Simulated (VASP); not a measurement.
Level of theory: PBEsol GGA, VASP's PBE PAW potentials (set 64) (plane waves; VASP).

A VASP calculation is set up with these files.

### INCAR
```
DIPOL  =  0.5 0.5 0.5
LREAL  =  .FALSE.
ALGO  =  Normal
LDIPOL  =  .TRUE.
IDIPOL  =  3
ISMEAR  =  0   ! Gaussian
GGA  =  PS   ! PBEsol
PREC  =  Accurate
LCHARG  =  .FALSE.
LWAVE  =  .FALSE.
SYSTEM  =  Ta
EDIFF  =  1E-6   ! SCF stop (eV)
ISIF  =  2   ! forces and stress, cell fixed
LASPH  =  .TRUE.   ! aspherical one-centre terms
NELM  =  100
ENCUT  =  300   ! plane-wave cut-off (eV)
LMAXMIX  =  6   ! l cut-off of mixed one-centre charges
SIGMA  =  0.1   ! width (eV)
```

KPOINTS:
```
kpoints
0
Gamma
  8 6 1
```

POSCAR:
```
Ta
1
    3.3916140000     0.0000000000     0.0000000000
    0.0000000000     4.7964660000     0.0000000000
    0.0000000000     0.0000000000    32.6807990000
Ta
6
Direct
  0.0000000000   0.7500000000   0.4283860000
  0.5000000000   0.2500000000   0.4283860000
  0.0000000000   0.2500000000   0.5000000000
  0.5000000000   0.7500000000   0.5000000000
  0.0000000000   0.7500000000   0.5716140000
  0.5000000000   0.2500000000   0.5716140000
```

POTCAR, in this order: Ta_pv (PBE.64 set). Program: vasp_std.

What VASP printed:

### OSZICAR
```
       N       E                     dE             d eps       ncg     rms          rms(c)
DAV:   1     0.308188694511E+03    0.30819E+03   -0.30127E+04  2360   0.890E+02
DAV:   2    -0.525964843806E+02   -0.36079E+03   -0.35443E+03  1951   0.268E+02
DAV:   3    -0.737983953690E+02   -0.21202E+02   -0.20002E+02  1781   0.540E+01
DAV:   4    -0.752439145436E+02   -0.14455E+01   -0.13919E+01  2217   0.107E+01
DAV:   5    -0.752890220784E+02   -0.45108E-01   -0.44748E-01  2158   0.181E+00    0.296E+01
DAV:   6    -0.725716478493E+02    0.27174E+01   -0.41023E+01  2021   0.306E+01    0.141E+01
DAV:   7    -0.772475530443E+02   -0.46759E+01   -0.10792E+02  2080   0.286E+01    0.133E+01
DAV:   8    -0.690905564336E+02    0.81570E+01   -0.44935E+01  2052   0.188E+01    0.293E+00
DAV:   9    -0.692945034881E+02   -0.20395E+00   -0.32766E+00  2170   0.560E+00    0.161E+00
DAV:  10    -0.692859121246E+02    0.85914E-02   -0.16811E-01  2138   0.209E+00    0.123E+00
DAV:  11    -0.692688048955E+02    0.17107E-01   -0.16136E-01  1928   0.240E+00    0.693E-01
DAV:  12    -0.692625496174E+02    0.62553E-02   -0.31559E-02  2240   0.122E+00    0.389E-01
DAV:  13    -0.692625000634E+02    0.49554E-04   -0.61924E-03  1948   0.465E-01    0.109E-01
DAV:  14    -0.692634294446E+02   -0.92938E-03   -0.13361E-03  2330   0.199E-01    0.454E-02
DAV:  15    -0.692639546833E+02   -0.52524E-03   -0.62128E-04  2123   0.148E-01    0.299E-02
DAV:  16    -0.692643585072E+02   -0.40382E-03   -0.35565E-04  2140   0.106E-01    0.233E-02
DAV:  17    -0.692645991618E+02   -0.24065E-03   -0.13236E-04  2043   0.649E-02    0.619E-03
DAV:  18    -0.692647441730E+02   -0.14501E-03   -0.23425E-05  1743   0.159E-02    0.768E-03
DAV:  19    -0.692648328262E+02   -0.88653E-04   -0.13356E-05  1709   0.247E-02    0.295E-03
DAV:  20    -0.692648808751E+02   -0.48049E-04   -0.24305E-06  1247   0.433E-03    0.268E-03
DAV:  21    -0.692648975530E+02   -0.16678E-04   -0.87321E-07  1217   0.550E-03    0.867E-04
DAV:  22    -0.692649033782E+02   -0.58252E-05   -0.32404E-07  1120   0.265E-03    0.479E-04
DAV:  23    -0.692649070797E+02   -0.37015E-05   -0.12870E-07  1068   0.138E-03    0.208E-04
DAV:  24    -0.692649081711E+02   -0.10914E-05   -0.49579E-08  1032   0.758E-04    0.157E-04
DAV:  25    -0.692649086341E+02   -0.46295E-06   -0.21878E-08  1025   0.546E-04
   1 F= -.69264909E+02 E0= -.69241579E+02  d E =-.466597E-01
```

File OUTCAR:
```
------------------------ aborting loop because EDIFF is reached ----------------------------------------
  FORCE on cell =-STRESS in cart. coord.  units (eV):
  Direction    XX          YY          ZZ          XY          YZ          ZX
  --------------------------------------------------------------------------------------
  Total      -18.7690888    -19.4558259    -10.9166772      0.0000000      0.0000000      0.0000000
  in kB      -56.5631148    -58.6326870    -32.8988409      0.0000000      0.0000000      0.0000000
  external PRESSURE =     -49.3648809 kB  Pullay stress =       0.0000000 kB
  volume of cell :      531.64
      direct lattice vectors                 reciprocal lattice vectors
     3.391614000  0.000000000  0.000000000     0.294844873  0.000000000  0.000000000
     0.000000000  4.796466000  0.000000000     0.000000000  0.208486832  0.000000000
     0.000000000  0.000000000 32.680799000     0.000000000  0.000000000  0.030599007
 POSITION                                       TOTAL-FORCE (eV/Angst)
 -----------------------------------------------------------------------------------
      0.00000      3.59735     14.00000        -0.000000      0.000000      1.119264
      1.69581      1.19912     14.00000         0.000000      0.000000      1.119264
      0.00000      1.19912     16.34040        -0.000000     -0.000000     -0.000000
      1.69581      3.59735     16.34040        -0.000000     -0.000000     -0.000000
      0.00000      3.59735     18.68080         0.000000     -0.000000     -1.119264
      1.69581      1.19912     18.68080         0.000000     -0.000000     -1.119264
 -----------------------------------------------------------------------------------
    total drift:                               -0.000000      0.000000      0.000000
  FREE ENERGIE OF THE ION-ELECTRON SYSTEM (eV)
  ---------------------------------------------------
  free  energy   TOTEN  =       -69.2649086341 eV

  energy  without entropy=      -69.2182489253  energy(sigma->0) =      -69.24157878
```
(Selected blocks of OUTCAR.)

File OUTCAR:
```
 val. band max:       -2.6276441455   @ k =   0.1250   0.3333   0.0000

 cond. band min:      -2.6075552639   @ k =   0.0000   0.5000   0.0000


 Fermi energy:        -2.6138068658

 k-point     1 :       0.0000    0.0000    0.0000
  band No.  band energies     occupation
      1     -37.1439      2.00000
      2     -37.1388      2.00000
      3     -37.0962      2.00000
      4     -36.9326      2.00000
      5     -36.9229      2.00000
      6     -36.8703      2.00000
      7     -36.8537      2.00000
      8     -36.8130      2.00000
      9     -36.8015      2.00000
     10     -36.5415      2.00000
     11     -36.4964      2.00000
     12     -36.4608      2.00000
     13     -36.3353      2.00000
     14     -36.3326      2.00000
     15     -36.3324      2.00000
     16     -36.2892      2.00000
     17     -36.1523      2.00000
     18     -36.1318      2.00000
     19      -9.7446      2.00000
     20      -8.1244      2.00000
     21      -6.9730      2.00000
     22      -6.2677      2.00000
     23      -5.8311      2.00000
     24      -5.6962      2.00000
     25      -5.3410      2.00000
     26      -4.1490      2.00000
     27      -3.9748      2.00000
     28      -3.5669      2.00000
     29      -3.2849      2.00000
     30      -2.9499      2.00000
     31      -2.8279      1.99753
     32      -2.3742      0.00070
     33      -2.1302      0.00000
     34      -1.6198      0.00000
     35      -1.5795      0.00000
     36      -1.5296      0.00000
     37      -1.5017      0.00000
     38      -0.9748      0.00000
     39      -0.3706      0.00000

 k-point     2 :       0.1250    0.0000    0.0000
  band No.  band energies     occupation
      1     -37.1170      2.00000
      2     -37.1115      2.00000
      3     -37.0666      2.00000
      4     -36.9401      2.00000
      5     -36.9271      2.00000
      6     -36.8920      2.00000
      7     -36.8268      2.00000
      8     -36.8193      2.00000
      9     -36.8105      2.00000
...
```

At this cut-off the stress carries a Pulay error, which pulls relaxed volumes low. The cell holds a wide vacuum, so values per volume refer to the whole cell. Unless said otherwise, spin-orbit coupling is left out, though it shifts the bands of the heavy elements here.

The cell is a thin slab of ordinary body-centred cubic tantalum with vacuum, cut parallel to the close-packed planes. It is stretched in the plane, and its atoms are not relaxed.
